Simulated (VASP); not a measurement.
Level of theory: PBE GGA, VASP's PBE PAW potentials (set 64) (plane waves; VASP 6.6.1).

VASP input:

**INCAR**
```
SYSTEM = InSb
PREC = Accurate; ENCUT = 480; LREAL = F
LASPH = T
EDIFF = 1E-6; NELM = 100; ALGO = Normal
LMAXMIX = 4
ISMEAR = 1; SIGMA = 0.1
GGA = PE
IBRION = 2; NSW = 60; ISIF = 3
EDIFFG = -0.01
LWAVE = F; LCHARG = F
```

File POSCAR:
```
InSb
1.0
  0.0000000000   3.3188088983   3.3188088983
  3.3188088983   0.0000000000   3.3188088983
  3.3188088983   3.3188088983   0.0000000000
In Sb
1 1
Cartesian
  0.0000000000   0.0000000000   0.0000000000
  4.9782133474   4.9782133474   4.9782133474
```

KPOINTS:
```
kpoints
0
G
  9 9 9
```

POTCAR, in this order: In_d Sb (PBE.64 set). Program: vasp_std.

The run wrote:

**OSZICAR**
```
       N       E                     dE             d eps       ncg     rms          rms(c)
DAV:   1     0.107171179095E+03    0.10717E+03   -0.77272E+03   910   0.129E+03
DAV:   2     0.241633222763E+00   -0.10693E+03   -0.10463E+03   980   0.293E+02
DAV:   3    -0.685547492912E+01   -0.70971E+01   -0.70377E+01  1190   0.840E+01
DAV:   4    -0.704029261076E+01   -0.18482E+00   -0.18475E+00  1076   0.164E+01
DAV:   5    -0.704799112211E+01   -0.76985E-02   -0.76983E-02  1313   0.268E+00    0.372E+00
DAV:   6    -0.695922887607E+01    0.88762E-01   -0.17620E-01  1230   0.686E+00    0.216E+00
DAV:   7    -0.694925790189E+01    0.99710E-02   -0.67130E-02  1200   0.269E+00    0.606E-01
DAV:   8    -0.695043923555E+01   -0.11813E-02   -0.73884E-03  1147   0.113E+00    0.224E-01
DAV:   9    -0.695106516338E+01   -0.62593E-03   -0.86122E-04  1010   0.291E-01    0.731E-02
DAV:  10    -0.695114962674E+01   -0.84463E-04   -0.66375E-05  1130   0.613E-02    0.297E-02
DAV:  11    -0.695119667837E+01   -0.47052E-04   -0.84144E-05   960   0.646E-02    0.179E-02
DAV:  12    -0.695119737211E+01   -0.69373E-06   -0.94864E-07   871   0.804E-03
   1 F= -.69511974E+01 E0= -.69512856E+01  d E =-.695120E+01
       N       E                     dE             d eps       ncg     rms          rms(c)
DAV:   1    -0.695168299829E+01   -0.48632E-03   -0.12086E-02  1125   0.216E+00    0.132E-01
DAV:   2    -0.695127848759E+01    0.40451E-03   -0.88645E-04  1105   0.661E-01    0.485E-02
DAV:   3    -0.695121315697E+01    0.65331E-04   -0.20989E-04  1210   0.287E-01    0.257E-02
DAV:   4    -0.695121325031E+01   -0.93341E-07   -0.63055E-06   920   0.249E-02
   2 F= -.69512133E+01 E0= -.69513001E+01  d E =-.158782E-04
```

### OUTCAR
```
------------------------ aborting loop because EDIFF is reached ----------------------------------------
  FORCE on cell =-STRESS in cart. coord.  units (eV):
  Direction    XX          YY          ZZ          XY          YZ          ZX
  --------------------------------------------------------------------------------------
  Total        0.0068059      0.0068059      0.0068059     -0.0000000      0.0000000     -0.0000000
  in kB        0.1494029      0.1494029      0.1494029     -0.0000000      0.0000000     -0.0000000
  external PRESSURE =       0.1494029 kB  Pullay stress =       0.0000000 kB
  volume of cell :       72.99
      direct lattice vectors                 reciprocal lattice vectors
     0.000000000  3.316930465  3.316930465    -0.150741779  0.150741779  0.150741779
     3.316930465  0.000000000  3.316930465     0.150741779 -0.150741779  0.150741779
     3.316930465  3.316930465  0.000000000     0.150741779  0.150741779 -0.150741779
  FREE ENERGIE OF THE ION-ELECTRON SYSTEM (eV)
  ---------------------------------------------------
  free  energy   TOTEN  =        -6.9512132503 eV

  energy  without entropy=       -6.9514737479  energy(sigma->0) =       -6.95130008

 reached required accuracy - stopping structural energy minimisation
```
(Selected blocks of OUTCAR.)

CONTCAR:
```
InSb
   1.00000000000000
     0.0000000000000000    3.3169304652972817    3.3169304652972817
     3.3169304652972817    0.0000000000000000    3.3169304652972817
     3.3169304652972817    3.3169304652972817    0.0000000000000000
  In              Sb
     1     1
Direct
     0.0000000000000000    0.0000000000000000    0.0000000000000000
     0.7500000000000000    0.7500000000000000    0.7500000000000000
```

**OUTCAR**
```
 val. band max:        4.2369255399   @ k =   0.1111   0.0000   0.0000

 cond. band min:       4.3855507447   @ k =   0.0000   0.0000   0.0000


 Fermi energy:         4.3767552689

 k-point     1 :       0.0000    0.0000    0.0000
  band No.  band energies     occupation
      1     -10.0823      2.00000
      2     -10.0823      2.00000
      3     -10.0823      2.00000
      4     -10.0153      2.00000
      5     -10.0153      2.00000
      6      -5.9039      2.00000
      7       3.7977      2.00000
      8       4.3856      0.85177
      9       4.3856      0.85177
     10       4.3856      0.85177
     11       7.3503      0.00000
     12       7.3503      0.00000
     13       7.3503      0.00000

 k-point     2 :       0.1111    0.0000    0.0000
  band No.  band energies     occupation
      1     -10.0864      2.00000
      2     -10.0803      2.00000
      3     -10.0803      2.00000
      4     -10.0154      2.00000
      5     -10.0154      2.00000
      6      -5.8032      2.00000
      7       2.6418      2.00000
      8       4.2369      2.06367
      9       4.2369      2.06367
     10       5.0608     -0.00000
     11       7.5625      0.00000
     12       7.5625      0.00000
     13       7.5704      0.00000

 k-point     3 :       0.2222    0.0000    0.0000
  band No.  band energies     occupation
      1     -10.0968      2.00000
      2     -10.0756      2.00000
      3     -10.0756      2.00000
      4     -10.0154      2.00000
      5     -10.0154      2.00000
      6      -5.5173      2.00000
      7       1.2075      2.00000
      8       3.9309      2.00000
      9       3.9309      2.00000
     10       5.1488     -0.00000
     11       7.9574      0.00000
     12       7.9574      0.00000
     13       8.5570      0.00000

 k-point     4 :       0.3333    0.0000    0.0000
  band No.  band energies     occupation
      1     -10.1085      2.00000
      2     -10.0709      2.00000
      3     -10.0709      2.00000
...
```

Unless said otherwise, spin-orbit coupling is left out, though it shifts the bands of the heavy elements here.

The compound is InSb in the zinc blende structure. This run relaxes it. PBE wrongly closes the small gap of this semiconductor: at Γ, bands 8 to 10 meet in one partly filled level, with the s-like band 7 below them. The printed band maximum and minimum therefore don't bound a real gap. Symmetry was kept, so distortions that lower it aren't found. The start is the result of an earlier pass.
